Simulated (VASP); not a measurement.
Entries from a set of simulations; values are calculated unless marked as measured.

### MgSe (001), 5 units in VASP

The cell holds 10 atoms: 5 Mg and 5 Se. Cell: a = 3.861 Å, b = 3.861 Å, c = 28.920 Å, α = 90.0°, β = 90.0°, γ = 90.0°. It derives from MgSe (rocksalt MgSe). Vacuum lies along c.

| Property | Result |
| --- | --- |
| method | PBE; plane waves and PAW (Mg, Se) (and 1 further level or step) |
| program | VASP 6.6.1 |
| settings of one run | PAW datasets (Mg, Se), PAW release PBE 64, 8×8×1 k-mesh, ENCUT 300 eV, ISMEAR 0, SIGMA 0.05 eV |
| notes | Values taken over the cell’s volume include its vacuum. Semilocal band edges put the ionisation potential too low and the gap too small. The cell in the plane was kept as given and was not relaxed here. |
| ionisation potential of the clean slab | 5.34 eV |
| polarisability per area of the slab or monolayer | 0.977 Å |

The ionisation potential is 5.34 eV at both faces. The atom that ends on top (Se) moved outwards by 0.16 Å, counted from the mean of all atoms.

Wall times in the study that this comes from, which may hold more runs than are used here (VASP, PBE, MgSe, 10 atoms, k-mesh 8×8×1, cutoff 300 eV), all on 4 MPI ranks of Intel Xeon 6975P-C (Granite Rapids), shared host:

| run | runs | wall time |
| --- | --- | --- |
| relaxation of atoms | 1 | 53 s |
| SCF, bands and DOS | 1 | 33 s |
| SCF | 2 | 11 to 12 s each |

[Hosts, paths, dates, database ids (printed as entryN), source tags and the programs' standing remarks are cut or masked in the printed files.]

[Runs that stopped without an error message from VASP are left out.]

[In band tables of VASP the shares of atoms and orbitals are scaled to a sum of 1 inside the atoms' spheres.]
